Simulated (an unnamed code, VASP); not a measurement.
# Cross-check of Hf2NF2 (Hf2NF2 MXene, 1 layer) between VASP and the unnamed code, part 2 of 2

Aim: how closely do two programs agree when they are given the same cell, functional and k mesh? Of the first pair: The structure shown is the start of the unnamed-code relaxation below; VASP solves that cell, so the two are compared at the walk's first step.

VASP 6.6.1 and the unnamed code.

So far: Starting point; the unnamed code: relaxation, PBE; VASP: single point, PBE, start cell, pair 1.

**4. Side by side**

Known differences besides the potentials themselves: the data sets hold 71 valence electrons in the unnamed code (on its default PAW (the set named soft_2) files) and 39 in VASP; the cutoff is 420 eV in the unnamed code and 520 eV in VASP. Total energies have different zeros and are not compared.

Forces (eV/Å; atoms numbered as in POSCAR):

```
atom       unnamed x, y, z          VASP x, y, z
  F1  0.000, 0.000, -3.069  0.000, 0.000, -2.876
  F2   0.000, 0.000, 3.069   0.000, 0.000, 2.876
 Hf3   0.000, 0.000, 4.558   0.000, 0.000, 4.526
 Hf4  0.000, 0.000, -4.558  0.000, 0.000, -4.526
  N5   0.000, 0.000, 0.000   0.000, 0.000, 0.000
```

The forces differ by 71 meV/Å r.m.s., which is 3.6 % of the r.m.s. force of 1.958 eV/Å (both taken over all components). Where the cell holds vacuum, a pressure given here is an average over it and none of the material.

**5. The unnamed code: relaxation, PBE**

This run makes the geometry at which the two programs are then compared.

The structure compared here is the end of the unnamed-code relaxation.

This is the run of step 2 again, met here at its other cell.

**6. VASP: single point, PBE, cell relaxed in part, pair 2**

The same cell, functional, mesh and smearing now go to VASP, with its own data sets.

Contents of INCAR:

```
SYSTEM = Hf2NF2
PREC = Accurate
ENCUT = 600
EDIFF = 1E-06
NELM = 120
ISMEAR = -1
SIGMA = 0.05
LREAL = .FALSE.
ALGO = Normal
GGA = PE
NBANDS = 25
LASPH = .TRUE.
LORBIT = 11
LWAVE = .FALSE.
LCHARG = .FALSE.
ISIF = 2
LDIPOL = .TRUE.
IDIPOL = 3
DIPOL = 0.5 0.5 0.5
LVHAR = .TRUE.
GGA_COMPAT = .FALSE.
NELMDL = -8
KPAR = 2
```

Contents of POSCAR:

```
Hf2NF2
1.0
    3.2656151243      0.0000000000      0.0000000000
   -1.6328075621      2.8281056566      0.0000000000
    0.0000000000      0.0000000000     21.6840795576
F Hf N
2 2 1
Direct
    0.3333333333      0.6666666667      0.3853464538
    0.6666666667      0.3333333333      0.6146535509
    0.6666666667      0.3333333333      0.4472404079
    0.3333333333      0.6666666667      0.5527595892
    0.0000000000      0.0000000000      0.4999999981
```

Contents of KPOINTS:

```
Automatic mesh
0
Gamma
12 12 1
0 0 0
```

PAW data sets: F, Hf_pv and N (PBE family, release 64).

Launch:

```console
$ mpirun -np 2 vasp_std
```

Numbers of over 12 decimals in the logs are rounded to 6 here.

The log of the run:

```text
[... set-up lines as in an earlier step ...]
 entering main loop
       N       E                     dE             d eps       ncg     rms          rms(c)
DAV:   1     0.305807818627E+03    0.30581E+03   -0.21592E+04  1126   0.144E+03
DAV:   2    -0.204944079538E+02   -0.32630E+03   -0.32278E+03  1229   0.345E+02
DAV:   3    -0.485660817668E+02   -0.28072E+02   -0.27866E+02  1194   0.960E+01
DAV:   4    -0.490842185078E+02   -0.51814E+00   -0.51445E+00  1260   0.144E+01
[...]
DAV:  23    -0.434976704453E+02   -0.21544E-05   -0.11102E-07   884   0.135E-03    0.534E-04
DAV:  24    -0.434976726047E+02   -0.21593E-05   -0.17317E-07   846   0.129E-03    0.616E-04
DAV:  25    -0.434976727277E+02   -0.12297E-06   -0.15614E-08   785   0.538E-04
   1 F= -.43497673E+02 E0= -.43490044E+02  d E =-.152567E-01
```

From OUTCAR (step 6):

```text
  Total       -0.9114933     -0.9114933     -0.8916809     -0.0000000     -0.0000000      0.0000000
  in kB       -7.2922652     -7.2922652     -7.1337590     -0.0000000     -0.0000000      0.0000000
  external PRESSURE =      -7.2394298 kB  Pullay stress =       0.0000000 kB

 POSITION                                       TOTAL-FORCE (eV/Angst)
 -----------------------------------------------------------------------------------
     -0.00000      1.88540      8.35588        -0.000000      0.000000      0.136489
      1.63281      0.94270     13.32820         0.000000     -0.000000     -0.136489
      1.63281      0.94270      9.69800        -0.000000      0.000000      0.031155
     -0.00000      1.88540     11.98608         0.000000     -0.000000     -0.031155
      0.00000      0.00000     10.84204        -0.000000      0.000000      0.000000
 -----------------------------------------------------------------------------------
    total drift:                               -0.000000      0.000000     -0.000119

  FREE ENERGIE OF THE ION-ELECTRON SYSTEM (eV)
  ---------------------------------------------------
  free  energy   TOTEN  =       -43.4976727277 eV

  energy  without entropy=      -43.4824160319  energy(sigma->0) =      -43.49004438

[... 1 part as in an earlier step ...]

[... 2 further parts left out ...]
[key lines of the parts left out:]
E-fermi :  -0.1239
```

**7. Side by side**

What differs besides the data sets and the points named for the pairs above, as far as they apply: the data sets hold 71 valence electrons in the unnamed code (on its default PAW (the set named soft_2) files) and 39 in VASP; the cutoff is 420 eV in the unnamed code and 600 eV in VASP; the unnamed code's pressure holds a Pulay correction, VASP's none. Total energies have different zeros and are not compared.

Both answers:

```
                                   quantity  unnamed  VASP  difference
                             pressure (GPa)    0.01  -0.72       +0.74
 work function, lower of the two faces (eV)    3.23   3.26       -0.02
work function, higher of the two faces (eV)    3.23   3.26       -0.02
```

Forces (eV/Å; atoms numbered as in POSCAR):

```
atom       unnamed x, y, z          VASP x, y, z
  F1   0.000, 0.000, 0.002   0.000, 0.000, 0.136
  F2  0.000, 0.000, -0.002  0.000, 0.000, -0.136
 Hf3  0.000, 0.000, -0.006   0.000, 0.000, 0.031
 Hf4   0.000, 0.000, 0.006  0.000, 0.000, -0.031
  N5   0.000, 0.000, 0.000   0.000, 0.000, 0.000
```

The forces differ by 51 meV/Å r.m.s., where the r.m.s. force is 0.002 eV/Å in the unnamed code and 0.051 eV/Å in VASP: the atoms lie near their places of rest in the unnamed code, so a percentage would say little (all taken over all components). Where the cell holds vacuum, a pressure given here is an average over it and none of the material.

**8. Results**

| Quantity | Value |
| --- | --- |
| r.m.s. force difference (single point, PBE, start cell, pair 1) | 3.6 % of the r.m.s. force |
| r.m.s. force difference (single point, PBE, cell relaxed in part, pair 2) | 51 meV/Å |
| difference in pressure (single point, PBE, cell relaxed in part, pair 2) | 0.74 GPa |

**Reading.** The r.m.s. force difference is 51 meV/Å (single point, PBE, cell relaxed in part, pair 2), beyond the 12 meV/Å picked in this series as the mark of a large difference. The data sets hold unlike numbers of valence electrons (71 in the unnamed code and 39 in VASP), so part of the differences may come from the potentials. What causes the difference of the single point, PBE, start cell, pair 1 pair stays open here. What causes the difference of the single point, PBE, cell relaxed in part, pair 2 pair stays open here. How closely two codes agree says nothing of how well the functional describes the real material.

[Lines on the potential files, build, host, timing and source positions are cut from VASP's logs without a mark.]

[Logs are printed without paths, hosts, clocks, repeated set-up lines and the standing remarks that a program may print on its own settings, such as how far it seeks lower states.]

[Hosts, paths, dates, database ids (printed as entryN), source tags and the programs' standing remarks are cut or masked in the printed files.]

[VASP runs that did not converge can be left out without a line of their own.]
